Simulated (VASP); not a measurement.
OSZICAR of a VASP run on GaN (zinc blende):

**OSZICAR**
```
       N       E                     dE             d eps       ncg     rms          rms(c)
DAV:   1     0.817859503927E+02    0.81786E+02   -0.98241E+03   995   0.248E+03
DAV:   2    -0.962627750733E+01   -0.91412E+02   -0.86554E+02  1020   0.344E+02
DAV:   3    -0.158819255445E+02   -0.62556E+01   -0.62179E+01  1045   0.829E+01
DAV:   4    -0.159658845756E+02   -0.83959E-01   -0.83908E-01  1048   0.100E+01
DAV:   5    -0.159671646455E+02   -0.12801E-02   -0.12800E-02  1010   0.119E+00    0.752E+00
DAV:   6    -0.139930270866E+02    0.19741E+01   -0.60289E+00  1333   0.498E+01    0.269E+00
DAV:   7    -0.139668254606E+02    0.26202E-01   -0.29621E-01   920   0.746E+00    0.169E+00
DAV:   8    -0.139429533513E+02    0.23872E-01   -0.85822E-02   970   0.380E+00    0.721E-01
DAV:   9    -0.139388232471E+02    0.41301E-02   -0.19032E-02  1288   0.325E+00    0.196E-01
DAV:  10    -0.139388853489E+02   -0.62102E-04   -0.21146E-03  1210   0.764E-01    0.780E-02
DAV:  11    -0.139388161485E+02    0.69200E-04   -0.30755E-04  1370   0.362E-01    0.699E-03
DAV:  12    -0.139388177686E+02   -0.16201E-05   -0.23762E-05   950   0.692E-02    0.178E-03
DAV:  13    -0.139388178383E+02   -0.69625E-07   -0.99042E-07  1060   0.117E-02    0.107E-03
DAV:  14    -0.139388178395E+02   -0.12237E-08   -0.19213E-08   873   0.133E-03
   1 F= -.13938818E+02 E0= -.13938818E+02  d E =-.139388E+02
```

Question: Which electronic solver shows in the log?

Answer: It is blocked Davidson (ALGO = Normal, or the opening steps of other solvers). The INCAR had ALGO = Normal.

Question: Can the final energy be trusted as converged?

Answer: Self-consistency was reached. It stopped with EDIFF = 1E-8, NELM = 100, NSW = 30 and EDIFFG = -0.001 after 1 ionic step (LDA (Ceperley-Alder, Perdew-Zunger), plane waves, VASP's LDA PAW potentials (set 64)).

The compound is GaN in the zinc blende structure, a metastable form; wurtzite is the usual one. This cell is one point of a volume scan, at 1.02 of the reference volume. The start is the result of an earlier pass.
